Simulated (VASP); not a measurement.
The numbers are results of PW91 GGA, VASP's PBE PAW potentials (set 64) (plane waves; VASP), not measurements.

A VASP calculation is set up with these files.

### POSCAR
```
Mg2Sn
1
    0.0000000000     3.4025687725     3.4025687725
    3.4025687725     0.0000000000     3.4025687725
    3.4025687725     3.4025687725    -0.0000000000
Mg Sn
2 1
Direct
  0.2500000000   0.2500000000   0.2500000000
  0.7500000000   0.7500000000   0.7500000000
  0.0000000000   0.0000000000   1.0000000000
```

KPOINTS:
```
k-points along high-symmetry lines
15
Line-mode
Reciprocal
  0.000000   0.000000   0.000000 ! GAMMA
  0.500000   0.000000   0.500000 ! X

  0.500000   0.000000   0.500000 ! X
  0.625000   0.250000   0.625000 ! U

  0.375000   0.375000   0.750000 ! K
  0.000000   0.000000   0.000000 ! GAMMA

  0.000000   0.000000   0.000000 ! GAMMA
  0.500000   0.500000   0.500000 ! L

  0.500000   0.500000   0.500000 ! L
  0.500000   0.250000   0.750000 ! W

  0.500000   0.250000   0.750000 ! W
  0.500000   0.000000   0.500000 ! X
```

### INCAR
```
SYSTEM = Mg2Sn
PREC = Accurate
ENCUT = 520
EDIFF = 1E-7
NELM = 100
ALGO = Normal
LREAL = .FALSE.
LASPH = .TRUE.
ISMEAR = 0
SIGMA = 0.05
GGA = 91
LMAXMIX = 4
LWAVE = .FALSE.
LCHARG = .FALSE.
LORBIT = 11
ICHARG = 11
```

POTCAR, in this order: Mg Sn_d (PBE.64 set). Program: vasp_std. Read from the step before: CHGCAR.

What VASP printed:

OSZICAR:
```
       N       E                     dE             d eps       ncg     rms          rms(c)
DAV:   1     0.868998951018E+02    0.86900E+02   -0.84506E+03  2345   0.141E+03
DAV:   2     0.319801748324E+00   -0.86580E+02   -0.84457E+02  2400   0.302E+02
DAV:   3    -0.606979102852E+01   -0.63896E+01   -0.61307E+01  2958   0.805E+01
DAV:   4    -0.623886683099E+01   -0.16908E+00   -0.16841E+00  2823   0.140E+01
DAV:   5    -0.624481113645E+01   -0.59443E-02   -0.59433E-02  3298   0.240E+00
DAV:   6    -0.624506219711E+01   -0.25106E-03   -0.25106E-03  3110   0.394E-01
DAV:   7    -0.624506581299E+01   -0.36159E-05   -0.36159E-05  3352   0.445E-02
DAV:   8    -0.624506592414E+01   -0.11115E-06   -0.11070E-06  2788   0.616E-03
DAV:   9    -0.624506592536E+01   -0.12244E-08   -0.11228E-08  2033   0.987E-04
   1 F= -.62450659E+01 E0= -.62422824E+01  d E =-.556708E-02
```

### OUTCAR
```
 val. band max:        4.0835015325   @ k =   0.3929   0.0000   0.3929

 cond. band min:       4.0937719367   @ k =   0.0536   0.0536   0.1071



 k-point     1 :       0.0000    0.0000    0.0000
  band No.  band energies     occupation
      1     -16.8085      2.00000
      2     -16.8085      2.00000
      3     -16.8085      2.00000
      4     -16.7708      2.00000
      5     -16.7708      2.00000
      6      -4.8953      2.00000
      7       4.1127      0.44453
      8       4.1127      0.44453
      9       4.1127      0.44452
     10       5.4427      0.00000
     11       6.2503      0.00000
     12       6.2503      0.00000
     13       6.2503      0.00000

 k-point     2 :       0.0357    0.0000    0.0357
  band No.  band energies     occupation
      1     -16.8086      2.00000
      2     -16.8085      2.00000
      3     -16.8085      2.00000
      4     -16.7708      2.00000
      5     -16.7707      2.00000
      6      -4.8817      2.00000
      7       3.9520      1.99984
      8       4.0491      1.69890
      9       4.0491      1.69890
     10       5.6117      0.00000
     11       6.1645      0.00000
     12       6.3349      0.00000
     13       6.3349      0.00000

 k-point     3 :       0.0714    0.0000    0.0714
  band No.  band energies     occupation
      1     -16.8087      2.00000
      2     -16.8082      2.00000
      3     -16.8082      2.00000
      4     -16.7709      2.00000
      5     -16.7706      2.00000
      6      -4.8410      2.00000
      7       3.6018      2.00000
      8       3.8840      2.00000
      9       3.8840      2.00000
     10       5.9547      0.00000
     11       5.9795      0.00000
     12       6.5625      0.00000
     13       6.5625      0.00000

 k-point     4 :       0.1071    0.0000    0.1071
  band No.  band energies     occupation
      1     -16.8089      2.00000
      2     -16.8079      2.00000
      3     -16.8079      2.00000
      4     -16.7710      2.00000
...
```

The density is held fixed in this step, so its total energy and stress have no physical meaning. Unless said otherwise, spin-orbit coupling is left out, though it shifts the bands of the heavy elements here.

The compound is Mg2Sn in the antifluorite structure. It was relaxed first.
